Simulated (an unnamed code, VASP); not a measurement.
# TeIrSe: VASP beside the unnamed code

```
CELL_PARAMETERS angstrom
3.53578 0.00000 0.00000
-1.76789 3.06207 0.00000
0.00000 0.00000 32.00000
ATOMIC_POSITIONS crystal
Ir 0.00000 0.00000 0.50587
Se 0.33333 0.66667 0.54762
Te 0.33333 0.66667 0.44651
```

The cell was built by a generator and needn't be a form met in nature.

Alike in both runs: functional PBE; dispersion D3(BJ); k mesh 15 × 15 × 1; occupations gaussian, width 0.1 eV; no spin polarisation.

The unnamed code relaxed the structure, and its values are those at the end. VASP's run is a single point on that final structure, the one shown.

```csv
,VASP,unnamed code
version,VASP 6.6.1,unnamed code
potentials or method,"VASP PAW PBE potentials, release 64 (Ir, Se, Te)","scalar-relativistic, plane waves, PAW"
plane-wave cutoff (eV),520,420
valence electrons in the cell,21,49
```

```csv
,VASP,unnamed code,unnamed code less VASP
gap on the k mesh at the Fermi level (eV),none,none,-
rms of the force components (eV/Å),0.021,0.000,-0.0210
"work function, face that differs most (eV)",4.37,4.36,-0.005
```

A gap of «none» marks a metal or a gap that the smearing closes. The two sets of potentials don't hold the same shells in valence.

Spin-orbit coupling is left out, which matters for the levels of Ir, Te.
